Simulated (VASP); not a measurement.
Here is the system:

```yaml
crystal:
  lattice:
    - [5.57642, 0.00000, 0.00000]
    - [2.78821, 4.82932, 0.00000]
    - [0.00000, 0.00000, 21.02088]
  atoms:
    - { symbol: Pd, position: [0.00000, 0.00000, 0.33797] }
    - { symbol: Pd, position: [0.50000, 0.00000, 0.33797] }
    - { symbol: Pd, position: [0.00000, 0.50000, 0.33797] }
    - { symbol: Pd, position: [0.50000, 0.50000, 0.33797] }
    - { symbol: Pd, position: [0.16667, 0.16667, 0.44629] }
    - { symbol: Pd, position: [0.66667, 0.16667, 0.44629] }
    - { symbol: Pd, position: [0.16667, 0.66667, 0.44629] }
    - { symbol: Pd, position: [0.66667, 0.66667, 0.44629] }
    - { symbol: Pd, position: [0.83333, 0.33333, 0.55371] }
    - { symbol: Pd, position: [0.33333, 0.33333, 0.55371] }
    - { symbol: Pd, position: [0.83333, 0.83333, 0.55371] }
    - { symbol: Pd, position: [0.33333, 0.83333, 0.55371] }
    - { symbol: Pd, position: [0.00000, 0.00000, 0.66203] }
    - { symbol: Pd, position: [0.50000, 0.00000, 0.66203] }
    - { symbol: Pd, position: [0.00000, 0.50000, 0.66203] }
    - { symbol: Pd, position: [0.50000, 0.50000, 0.66203] }
```

All values below come from PBE GGA, VASP's PBE PAW potentials (set 64) (plane waves; VASP). Settings: PREC = Normal, 400 eV cut-off, 6×6×1 Γ-centred mesh, first-order Methfessel-Paxton smearing of 0.10 eV, potentials Pd.

**Question.** What does the run give for the energy per atom (σ→0), band gap (on the k-mesh) with the smallest direct gap where there is one?

**Answer.** 
| Item | Value |
|---|---|
| band gap (on the k-mesh) | none (metal, semimetal or under 0.01 eV) |
| energy per atom (σ→0) | -4.933 eV/atom |

The absolute energy has meaning only against runs of the same code, potentials and settings.

The cell is a thin slab with vacuum, built from Pd (fcc): (111) face.
